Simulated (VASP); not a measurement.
A convergence study with VASP on SiC (zinc blende): a few settings are varied, all else stays as given below, so the limit is that of these other settings.

```
CSi
1.0
    0.00000     2.18000     2.18000
    2.18000     0.00000     2.18000
    2.18000     2.18000     0.00000
Si C
1 1
Cartesian
  0.00000   0.00000   0.00000
  1.09000   1.09000   1.09000
```

These are HSE06 screened hybrid, VASP's PBE PAW potentials (set 64) (plane waves; VASP 6.6.1) values and carry that method's errors. The last row used: 520 eV cut-off, 4×4×4 Γ-centred mesh, Gaussian smearing of 0.050 eV, potentials Si C.

Gaps are read on the run's mesh, which can miss a band edge.

```
setting                           E (eV/atom)  pressure (GPa)  gap on the mesh (eV)  electronic steps
--------------------------------  -----------  --------------  --------------------  ----------------
ENCUT = 300, PRECFOCK = Fast          -8.6837           -9.62                 2.255                15
ENCUT = 400, PRECFOCK = Fast          -8.6775           -2.87                 2.255                16
ENCUT = 300, PRECFOCK = Normal        -8.6837           -9.61                 2.255                15
ENCUT = 400, PRECFOCK = Normal        -8.6775           -2.87                 2.255                16
ENCUT = 520, PRECFOCK = Normal        -8.6741           -1.81                 2.260                16
ENCUT = 300, PRECFOCK = Accurate      -8.6837           -9.61                 2.255                15
ENCUT = 400, PRECFOCK = Accurate      -8.6775           -2.87                 2.255                16
ENCUT = 520, PRECFOCK = Accurate      -8.6741           -1.81                 2.260                16
```

Left out are rungs that failed or repeat a setting and relaxations that didn't move; long series are thinned to 24 rows.

The compound is SiC in the zinc blende structure. The cell was not relaxed at this level.
